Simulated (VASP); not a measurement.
The system is EuMo.

```
Eu Mo
1.0
     3.53145    0.00000    0.00000
     0.00000    3.53145    0.00000
     0.00000    0.00000    3.53145
Eu Mo
1 1
Direct
  0.50000 0.50000 0.50000
  0.00000 0.00000 0.00000
```

The cell was built by a generator and needn't be a form met in nature.

- Program: VASP 6.6.1
- Task: relaxation of cell and atoms
- Functional: BLYP
- Potentials or basis: VASP PAW PBE potentials, release 64 (Eu, Mo_sv)
- Cutoff: 600 eV
- k mesh: 6 × 6 × 6
- Occupations: fermi-dirac, width 0.05 eV
- Spin: collinear spin, ferromagnetic start
- Starting moments: [7.0, 1.0] μB

At the start: pressure 4.7 GPa; volume 22.02 Å³/atom.

Where does the relaxation end?

Over 4 steps the energy falls by 27.4 meV/atom and the volume is 24.74 Å³/atom (+12.4 %); space group Pm-3m (No. 221, to 0.05 Å); moment 4.37 μB per cell.

Step by step:
```
step  energy change (eV)  largest force (eV/Å)  pressure (GPa)  volume (Å³)
   1              0.0000                0.0000            4.65        44.04
   2             -0.0519                0.0000            0.70        48.24
   3             -0.0544                0.0000            0.21        49.10
   4             -0.0547                0.0000            0.02        49.49
```

Final structure:
```yaml
crystal:
  lattice:
    - [3.67142, 0.00000, 0.00000]
    - [0.00000, 3.67142, 0.00000]
    - [0.00000, 0.00000, 3.67142]
  atoms:
    - { symbol: Eu, position: [0.50000, 0.50000, 0.50000] }
    - { symbol: Mo, position: [0.00000, 0.00000, 0.00000] }
```

Caveat: the PAW data sets were made with another functional, which shifts forces and pressure a little; without U or exact exchange the f levels are misplaced, which can close gaps and shift moments and volumes.

Timing: the BLYP cell relaxation behind this (2 atoms in its input) needed 5 min (wall time) on one MPI rank of AMD EPYC 9R45 (Zen 5). Launch command: `mpirun -np 1 vasp_std > vasp.out`. The host was shared, so the time is rough.
